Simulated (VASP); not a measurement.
The cell holds one CaO (rock salt) (110) slab, with vacuum along c, ions free to move until forces fall under 0.03 eV/Å, no reconstruction beyond this cell, dipole correction on. Ionisation potential and electron affinity count from the cell's own band edges, surface states included.

Input:

```yaml
crystal:
  lattice:
    - [3.42189, 0.00000, 0.00000]
    - [0.00000, 4.83928, 0.00000]
    - [0.00000, 0.00000, 25.35700]
  atoms:
    - { symbol: Ca, position: [0.00000, 0.00000, 0.33516] }
    - { symbol: Ca, position: [0.50000, 0.50000, 0.39530] }
    - { symbol: Ca, position: [0.00000, 0.00000, 0.46750] }
    - { symbol: Ca, position: [0.50000, 0.50000, 0.53250] }
    - { symbol: Ca, position: [0.00000, 0.00000, 0.60470] }
    - { symbol: Ca, position: [0.50000, 0.50000, 0.66484] }
    - { symbol: O, position: [0.50000, 0.00000, 0.39413] }
    - { symbol: O, position: [0.00000, 0.50000, 0.33661] }
    - { symbol: O, position: [0.50000, 0.00000, 0.53122] }
    - { symbol: O, position: [0.00000, 0.50000, 0.46878] }
    - { symbol: O, position: [0.50000, 0.00000, 0.66339] }
    - { symbol: O, position: [0.00000, 0.50000, 0.60587] }
```

All values below come from PBE GGA, VASP's PBE PAW potentials (set 64) (plane waves; VASP). Numerical set-up: 450 eV cut-off, 6×4×1 Γ-centred mesh, Gaussian smearing of 0.050 eV, potentials Ca_sv O.

Slab and bulk use different k-meshes, so the surface energy is good to a few per cent at best.

```
Item                         Result
------------------------  ---------
surface energy            1.45 J/m²
ionisation potential        3.64 eV
electron affinity           1.44 eV
band gap (on the k-mesh)    2.21 eV
```

The cell is a thin slab with vacuum, built from CaO (rock salt): (110) face.
